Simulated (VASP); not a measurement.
Computed with r2SCAN meta-GGA, VASP's PBE PAW potentials (set 64) (plane waves; VASP).

Input for VASP

**KPOINTS**
```
Automatic mesh
0
Gamma
9 9 5
0 0 0
```

**INCAR**
```
! general
SYSTEM   =  TaS2
PREC     =  Accurate
ENCUT    =  400
LREAL    =  .FALSE.
LASPH    =  .TRUE.

! electronic loop
EDIFF    =  1E-6
NELM     =  100
ALGO     =  Normal
LMAXMIX  =  6
LMIXTAU  =  .TRUE.

! smearing
ISMEAR   =  1
SIGMA    =  0.1

! functional
METAGGA  =  R2SCAN

! ions
IBRION   =  2
NSW      =  60
ISIF     =  3
EDIFFG   =  -0.02

! output
LWAVE    =  .FALSE.
LCHARG   =  .FALSE.
```

POSCAR:
```
TaS2
1
    3.3808243047    -0.0000000000    -0.0000000000
   -1.6904121523     2.9278800343     0.0000000000
    0.0000000000     0.0000000000     6.2008228313
Ta S
1 2
Direct
  0.0000000000   0.0000000000   0.0000000000
  0.6666670000   0.3333330000   0.7554148124
  0.3333330000   0.6666670000   0.2445851876
```

POTCAR, in this order: Ta_pv S (PBE.64 set). Program: vasp_std.

**Question.** What will the output report for the number of irreducible k-points (NKPTS), number of bands (NBANDS), largest plane-wave count, number of space-group operations, FFT grid (NGX, NGY, NGZ)?

**Answer.** 
- number of irreducible k-points (NKPTS) = 50
- number of bands (NBANDS) = 15
- largest plane-wave count = 1148
- number of space-group operations = 12
- FFT grid (NGX, NGY, NGZ) = 24 × 24 × 40

The structure comes from a computed database's TaS2 entry (P-3m1); how it stands against other phases isn't given here. It was relaxed first. The start is the result of an earlier pass. The electron count is odd and the run is not spin-polarised, which forces a metal.
